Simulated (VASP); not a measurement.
Output of a VASP run:

OSZICAR:
```
       N       E                     dE             d eps       ncg     rms          rms(c)
DAV:   1     0.148920511770E+03    0.14892E+03   -0.15418E+04  1260   0.222E+03
DAV:   2    -0.550067434721E+02   -0.20393E+03   -0.20154E+03  1260   0.452E+02
DAV:   3    -0.747816023727E+02   -0.19775E+02   -0.19640E+02  1412   0.152E+02
DAV:   4    -0.754529339458E+02   -0.67133E+00   -0.66876E+00  1424   0.304E+01
DAV:   5    -0.754791822563E+02   -0.26248E-01   -0.26247E-01  1720   0.561E+00    0.247E+00
DAV:   6    -0.716764222161E+02    0.38028E+01   -0.12083E+00  1494   0.202E+01    0.113E+00
DAV:   7    -0.713281416355E+02    0.34828E+00   -0.42382E-01  1340   0.773E+00    0.693E-01
DAV:   8    -0.716967521050E+02   -0.36861E+00   -0.46511E-01  1262   0.625E+00    0.375E-01
DAV:   9    -0.715779522238E+02    0.11880E+00   -0.10178E-01  1260   0.420E+00    0.377E-01
DAV:  10    -0.718071493231E+02   -0.22920E+00   -0.15381E-01  1260   0.519E+00    0.432E-01
DAV:  11    -0.715171204786E+02    0.29003E+00   -0.19191E-01  1260   0.534E+00    0.250E-01
DAV:  12    -0.717515413449E+02   -0.23442E+00   -0.34633E-01  1260   0.679E+00    0.240E-01
DAV:  13    -0.717356155589E+02    0.15926E-01   -0.23487E-02  1264   0.143E+00    0.299E-01
DAV:  14    -0.717536954082E+02   -0.18080E-01   -0.17204E-01  1268   0.539E+00    0.209E-01
DAV:  15    -0.717500050813E+02    0.36903E-02   -0.11340E-02  1260   0.138E+00    0.179E-01
DAV:  16    -0.717750420436E+02   -0.25037E-01   -0.24398E-01  1262   0.502E+00    0.942E-02
DAV:  17    -0.717732219529E+02    0.18201E-02   -0.49641E-03  1344   0.755E-01    0.788E-02
DAV:  18    -0.717771003638E+02   -0.38784E-02   -0.79107E-03  1260   0.888E-01    0.670E-02
DAV:  19    -0.717770507150E+02    0.49649E-04   -0.49901E-04  1300   0.207E-01    0.662E-02
DAV:  20    -0.717688072744E+02    0.82434E-02   -0.28239E-02  1260   0.211E+00    0.110E-01
DAV:  21    -0.717705946456E+02   -0.17874E-02   -0.19264E-02  1260   0.159E+00    0.784E-02
DAV:  22    -0.717706346786E+02   -0.40033E-04   -0.60117E-03  1260   0.911E-01    0.631E-02
DAV:  23    -0.717700386847E+02    0.59599E-03   -0.45681E-03  1260   0.772E-01    0.411E-02
DAV:  24    -0.717703860575E+02   -0.34737E-03   -0.10846E-03  1268   0.413E-01    0.278E-02
DAV:  25    -0.717704596558E+02   -0.73598E-04   -0.28301E-05  1512   0.628E-02    0.296E-02
DAV:  26    -0.717707675742E+02   -0.30792E-03   -0.26850E-04  1260   0.194E-01    0.244E-02
DAV:  27    -0.717704366123E+02    0.33096E-03   -0.10276E-03  1260   0.340E-01    0.327E-02
DAV:  28    -0.717702829341E+02    0.15368E-03   -0.21421E-04  1326   0.168E-01    0.293E-02
DAV:  29    -0.717702014712E+02    0.81463E-04   -0.66492E-04  1260   0.307E-01    0.201E-02
DAV:  30    -0.717701165719E+02    0.84899E-04   -0.48327E-05  1344   0.774E-02    0.123E-02
DAV:  31    -0.717700978660E+02    0.18706E-04   -0.16346E-05  1264   0.481E-02    0.835E-03
DAV:  32    -0.717700649218E+02    0.32944E-04   -0.16102E-05  1260   0.499E-02    0.561E-03
DAV:  33    -0.717700231630E+02    0.41759E-04   -0.29526E-05  1260   0.662E-02    0.540E-03
DAV:  34    -0.717700177981E+02    0.53649E-05   -0.57608E-06   980   0.281E-02    0.472E-03
DAV:  35    -0.717700170428E+02    0.75528E-06   -0.15962E-06   980   0.149E-02
   1 F= -.71770017E+02 E0= -.71769842E+02  d E =-.717700E+02
```

### OUTCAR
```
------------------------ aborting loop because EDIFF is reached ----------------------------------------
  FORCE on cell =-STRESS in cart. coord.  units (eV):
  Direction    XX          YY          ZZ          XY          YZ          ZX
  --------------------------------------------------------------------------------------
  Total        0.0024044      0.0024044      0.0024044      0.0000000      0.0000000      0.0000000
  in kB        0.0546856      0.0546856      0.0546856      0.0000000      0.0000000      0.0000000
  external PRESSURE =       0.0546856 kB  Pullay stress =       0.0000000 kB
  volume of cell :       70.44
      direct lattice vectors                 reciprocal lattice vectors
     0.000000000  3.277980035  3.277980035    -0.152532961  0.152532961  0.152532961
     3.277980035  0.000000000  3.277980035     0.152532961 -0.152532961  0.152532961
     3.277980035  3.277980035  0.000000000     0.152532961  0.152532961 -0.152532961
 POSITION                                       TOTAL-FORCE (eV/Angst)
 -----------------------------------------------------------------------------------
      0.00000      0.00000      0.00000        -0.000000     -0.000000     -0.000000
      1.63899      1.63899      1.63899         0.000000      0.000000      0.000000
 -----------------------------------------------------------------------------------
    total drift:                                0.000000      0.000000      0.000000
  FREE ENERGIE OF THE ION-ELECTRON SYSTEM (eV)
  ---------------------------------------------------
  free  energy   TOTEN  =       -71.7700170428 eV

  energy  without entropy=      -71.7694904843  energy(sigma->0) =      -71.76984152

 reached required accuracy - stopping structural energy minimisation
```
(Selected blocks of OUTCAR.)

**POSCAR**
```
Sn
1
   -0.0000000000     3.2779800354     3.2779800354
    3.2779800354     0.0000000000     3.2779800354
    3.2779800354     3.2779800354     0.0000000000
Sn
2
Direct
  0.0000000000   0.0000000000   0.0000000000
  0.2500000000   0.2500000000   0.2500000000
```

Reconstruct the remaining input files.

Several could match; the one computed here: the input of the run itself, SCAN meta-GGA, plane waves, VASP's PBE PAW potentials (set 64).

### INCAR
```
! general
SYSTEM  = Sn
PREC    = Accurate
ENCUT   = 520   ! plane-wave cut-off (eV)
LREAL   = .FALSE.   ! projection in real space or not
LASPH   = .TRUE.   ! aspherical one-centre terms

! electronic loop
EDIFF   = 1E-6   ! SCF stop (eV)
NELM    = 100
ALGO    = Normal   ! blocked Davidson
LMAXMIX = 4
LMIXTAU = .TRUE.

! smearing
ISMEAR  = 1   ! Methfessel-Paxton
SIGMA   = 0.1   ! width (eV)

! functional
METAGGA = SCAN

! ions
IBRION  = 2   ! conjugate gradients
NSW     = 60   ! most ionic steps
ISIF    = 3   ! ions, shape and volume
EDIFFG  = -0.01

! output
LWAVE   = .FALSE.
LCHARG  = .FALSE.
```

KPOINTS:
```
Automatic mesh
0
Gamma
9 9 9
0 0 0
```

POTCAR, in this order: Sn_d (PBE.64 set). Program: vasp_std.

The compound is Sn in the diamond structure, grey tin, stable below 13 °C. It was relaxed first. The start is the result of an earlier pass.
